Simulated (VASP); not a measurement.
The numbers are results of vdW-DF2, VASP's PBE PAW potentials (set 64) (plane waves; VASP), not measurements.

The input files of a VASP run:

KPOINTS:
```
Automatic mesh
0
Gamma
7 7 4
0 0 0
```

### INCAR
```
AGGAC = 0.0
ALGO = Normal
EDIFF = 1E-7
EDIFFG = -0.01
ENCUT = 520
GGA = ML
IBRION = 2
ISIF = 4
ISMEAR = 0
LASPH = T
LCHARG = F
LMAXMIX = 4
LREAL = F
LUSE_VDW = T
LWAVE = F
NELM = 100
NSW = 30
PREC = Accurate
SIGMA = 0.05
SYSTEM = ZrS2
ZAB_VDW = -1.8867
```

File POSCAR:
```
ZrS2
1.0
  1.9086712198  -3.3059155523   0.0000000000
  1.9086712198   3.3059155523   0.0000000000
  0.0000000000   0.0000000000   6.0883043926
Zr S
1 2
Direct
  0.0000000000   0.0000000000   0.0000000000
  0.3333330000   0.6666670000   0.2406077011
  0.6666670000   0.3333330000   0.7593922989
```

POTCAR, in this order: Zr_sv S (PBE.64 set). Program: vasp_std.

The resulting files:

### OSZICAR
```
       N       E                     dE             d eps       ncg     rms          rms(c)
DAV:   1     0.182168957097E+03    0.18217E+03   -0.11952E+04   896   0.136E+03
DAV:   2    -0.763502968982E+01   -0.18980E+03   -0.18691E+03  1184   0.309E+02
DAV:   3    -0.178495506867E+02   -0.10215E+02   -0.10202E+02  1640   0.684E+01
DAV:   4    -0.180201955436E+02   -0.17064E+00   -0.17061E+00  1272   0.826E+00
DAV:   5    -0.180265725047E+02   -0.63770E-02   -0.63767E-02  1464   0.119E+00    0.131E+01
DAV:   6    -0.148581770566E+02    0.31684E+01   -0.14952E+01  1040   0.191E+01    0.720E+00
DAV:   7    -0.148652068026E+02   -0.70297E-02   -0.68620E-01  1352   0.526E+00    0.402E+00
DAV:   8    -0.148789198676E+02   -0.13713E-01   -0.12857E-01  1216   0.257E+00    0.682E-01
DAV:   9    -0.148822024157E+02   -0.32825E-02   -0.17796E-02  1336   0.871E-01    0.539E-01
DAV:  10    -0.148828224832E+02   -0.62007E-03   -0.17456E-03  1344   0.324E-01    0.212E-01
DAV:  11    -0.148829525775E+02   -0.13009E-03   -0.41283E-04  1112   0.156E-01    0.734E-02
DAV:  12    -0.148829962536E+02   -0.43676E-04   -0.93771E-05  1304   0.855E-02    0.333E-02
DAV:  13    -0.148829976792E+02   -0.14256E-05   -0.42609E-06  1168   0.178E-02    0.107E-02
DAV:  14    -0.148829977985E+02   -0.11926E-06   -0.20613E-06  1352   0.929E-03    0.542E-03
DAV:  15    -0.148829978012E+02   -0.26878E-08   -0.59223E-08   760   0.219E-03
   1 F= -.14882998E+02 E0= -.14882998E+02  d E =-.148830E+02
       N       E                     dE             d eps       ncg     rms          rms(c)
DAV:   1    -0.148901190618E+02   -0.71213E-02   -0.61403E-01   896   0.460E+00    0.579E-01
DAV:   2    -0.148903856081E+02   -0.26655E-03   -0.28169E-02   976   0.107E+00    0.239E-01
DAV:   3    -0.148900898509E+02    0.29576E-03   -0.10265E-03  1440   0.208E-01    0.142E-01
DAV:   4    -0.148899722184E+02    0.11763E-03   -0.88695E-04   992   0.177E-01    0.395E-02
DAV:   5    -0.148899678484E+02    0.43700E-05   -0.70263E-05  1192   0.541E-02    0.194E-02
DAV:   6    -0.148899648129E+02    0.30354E-05   -0.21807E-05  1096   0.270E-02    0.824E-03
DAV:   7    -0.148899651823E+02   -0.36937E-06   -0.36577E-06  1144   0.129E-02    0.198E-03
DAV:   8    -0.148899651785E+02    0.38513E-08   -0.20669E-07   936   0.283E-03
   2 F= -.14889965E+02 E0= -.14889965E+02  d E =-.696738E-02
       N       E                     dE             d eps       ncg     rms          rms(c)
DAV:   1    -0.148943499385E+02   -0.43848E-02   -0.12218E+00   896   0.649E+00    0.842E-01
DAV:   2    -0.148948363205E+02   -0.48638E-03   -0.55893E-02   960   0.150E+00    0.344E-01
DAV:   3    -0.148942467912E+02    0.58953E-03   -0.20929E-03  1432   0.294E-01    0.205E-01
DAV:   4    -0.148940018001E+02    0.24499E-03   -0.18642E-03   984   0.257E-01    0.570E-02
DAV:   5    -0.148939921398E+02    0.96603E-05   -0.14568E-04  1184   0.783E-02    0.282E-02
DAV:   6    -0.148939846586E+02    0.74812E-05   -0.48841E-05  1112   0.401E-02    0.119E-02
DAV:   7    -0.148939851883E+02   -0.52971E-06   -0.77669E-06  1112   0.188E-02    0.301E-03
DAV:   8    -0.148939851703E+02    0.18084E-07   -0.48025E-07  1152   0.411E-03
   3 F= -.14893985E+02 E0= -.14893985E+02  d E =-.109874E-01
       N       E                     dE             d eps       ncg     rms          rms(c)
DAV:   1    -0.148940112429E+02   -0.26055E-04   -0.78218E-03   896   0.518E-01    0.615E-02
DAV:   2    -0.148940133371E+02   -0.20941E-05   -0.34928E-04  1000   0.120E-01    0.263E-02
DAV:   3    -0.148940095854E+02    0.37517E-05   -0.13613E-05  1424   0.235E-02    0.157E-02
DAV:   4    -0.148940085360E+02    0.10494E-05   -0.98912E-06  1016   0.188E-02    0.420E-03
DAV:   5    -0.148940085024E+02    0.33612E-07   -0.78438E-07  1176   0.571E-03
   4 F= -.14894009E+02 E0= -.14894009E+02  d E =-.110107E-01
       N       E                     dE             d eps       ncg     rms          rms(c)
DAV:   1    -0.148993215474E+02   -0.53130E-02   -0.24722E-01   896   0.396E+00    0.398E-01
DAV:   2    -0.148958028237E+02    0.35187E-02   -0.14307E-02  1024   0.776E-01    0.202E-01
DAV:   3    -0.148951808083E+02    0.62202E-03   -0.15314E-03  1176   0.246E-01    0.855E-02
DAV:   4    -0.148950167416E+02    0.16407E-03   -0.42378E-04  1272   0.145E-01    0.309E-02
DAV:   5    -0.148950062859E+02    0.10456E-04   -0.60196E-05  1256   0.487E-02    0.118E-02
DAV:   6    -0.148950049715E+02    0.13144E-05   -0.77071E-06  1232   0.172E-02    0.559E-03
DAV:   7    -0.148950050714E+02   -0.99941E-07   -0.19010E-06  1136   0.935E-03    0.285E-03
DAV:   8    -0.148950050614E+02    0.10054E-07   -0.11037E-07   664   0.303E-03
   5 F= -.14895005E+02 E0= -.14895005E+02  d E =-.996559E-03
       N       E                     dE             d eps       ncg     rms          rms(c)
DAV:   1    -0.148963487749E+02   -0.13437E-02   -0.69802E-02   896   0.211E+00    0.211E-01
DAV:   2    -0.148953528216E+02    0.99595E-03   -0.40422E-03  1024   0.413E-01    0.107E-01
DAV:   3    -0.148951776123E+02    0.17521E-03   -0.43227E-04  1176   0.132E-01    0.454E-02
DAV:   4    -0.148951312539E+02    0.46358E-04   -0.11900E-04  1256   0.761E-02    0.165E-02
DAV:   5    -0.148951281221E+02    0.31318E-05   -0.16913E-05  1264   0.258E-02    0.630E-03
DAV:   6    -0.148951277342E+02    0.38797E-06   -0.21897E-06  1224   0.920E-03    0.296E-03
DAV:   7    -0.148951277563E+02   -0.22136E-07   -0.53117E-07  1032   0.496E-03
   6 F= -.14895128E+02 E0= -.14895128E+02  d E =-.111925E-02
```

OUTCAR:
```
------------------------ aborting loop because EDIFF is reached ----------------------------------------
  FORCE on cell =-STRESS in cart. coord.  units (eV):
  Direction    XX          YY          ZZ          XY          YZ          ZX
  --------------------------------------------------------------------------------------
  Total       -0.2982991     -0.2982991     -0.3066687      0.0000000     -0.0000000      0.0000000
  in kB       -6.2203286     -6.2203287     -6.3948563      0.0000000     -0.0000000      0.0000000
  external PRESSURE =      -6.2785045 kB  Pullay stress =       0.0000000 kB
  volume of cell :       76.83
      direct lattice vectors                 reciprocal lattice vectors
     1.894903139 -3.282068533 -0.000000000     0.263865730 -0.152342949  0.000000000
     1.894903139  3.282068533  0.000000000     0.263865730  0.152342949 -0.000000000
     0.000000000  0.000000000  6.177099221     0.000000000 -0.000000000  0.161888285
 POSITION                                       TOTAL-FORCE (eV/Angst)
 -----------------------------------------------------------------------------------
      1.89490     -3.28207     -0.00000        -0.000000      0.000000      0.000000
      1.89490      1.09403      1.45041         0.000000     -0.000000     -0.000720
      1.89490     -1.09403      4.72669         0.000000      0.000000      0.000720
 -----------------------------------------------------------------------------------
    total drift:                                0.000000     -0.000000     -0.000000
  FREE ENERGIE OF THE ION-ELECTRON SYSTEM (eV)
  ---------------------------------------------------
  free  energy   TOTEN  =       -14.8951277563 eV

  energy  without entropy=      -14.8951277563  energy(sigma->0) =      -14.89512776

 reached required accuracy - stopping structural energy minimisation
```
(Selected blocks of OUTCAR.)

### CONTCAR
```
ZrS2
   1.00000000000000
     1.8949031390359909   -3.2820685334134092   -0.0000000000000000
     1.8949031390359909    3.2820685334134092    0.0000000000000000
     0.0000000000000000    0.0000000000000000    6.1770992212077509
  Zr              S
     1     2
Direct
     1.0000000000000000    0.0000000000000000    0.0000000000000000
     0.3333330000000032    0.6666669999999968    0.2348049411312704
     0.6666669999999968    0.3333330000000032    0.7651950588687295
```

### OUTCAR
```
 val. band max:        3.3367691056   @ k =   0.1429  -0.0000   0.0000

 cond. band min:       4.5402780122   @ k =   0.4286   0.0000   0.5000


 Fermi energy:         3.6459516844

 k-point     1 :       0.0000    0.0000    0.0000
  band No.  band energies     occupation
      1     -46.1583      2.00000
      2     -24.0581      2.00000
      3     -23.9646      2.00000
      4     -23.9645      2.00000
      5      -8.9264      2.00000
      6      -7.7561      2.00000
      7      -0.4209      2.00000
      8       0.7616      2.00000
      9       0.7616      2.00000
     10       3.2081      2.00000
     11       3.2081      2.00000
     12       3.3120      2.00000
     13       4.9026      0.00000
     14       4.9026      0.00000
     15       5.6951      0.00000
     16       8.0675      0.00000

 k-point     2 :       0.1429   -0.0000    0.0000
  band No.  band energies     occupation
      1     -46.1563      2.00000
      2     -24.0515      2.00000
      3     -23.9966      2.00000
      4     -23.9716      2.00000
      5      -8.7608      2.00000
      6      -7.7958      2.00000
      7      -0.1800      2.00000
      8       0.6297      2.00000
      9       0.8664      2.00000
     10       2.2145      2.00000
     11       2.8037      2.00000
     12       3.3368      2.00000
     13       4.9973      0.00000
     14       5.3847      0.00000
     15       5.8778      0.00000
     16       7.7051      0.00000

 k-point     3 :       0.2857   -0.0000    0.0000
  band No.  band energies     occupation
      1     -46.1517      2.00000
      2     -24.0683      2.00000
      3     -24.0359      2.00000
      4     -23.9873      2.00000
      5      -8.3732      2.00000
      6      -7.8709      2.00000
      7       0.2355      2.00000
      8       0.6657      2.00000
      9       0.8645      2.00000
     10       1.0443      2.00000
     11       2.3403      2.00000
     12       2.8488      2.00000
     13       4.8183      0.00000
...
```

The compound is ZrS2 in the 1T layered structure. This cell is one point of a volume scan, at 1.03 of the reference volume. Symmetry was kept, so distortions that lower it aren't found.
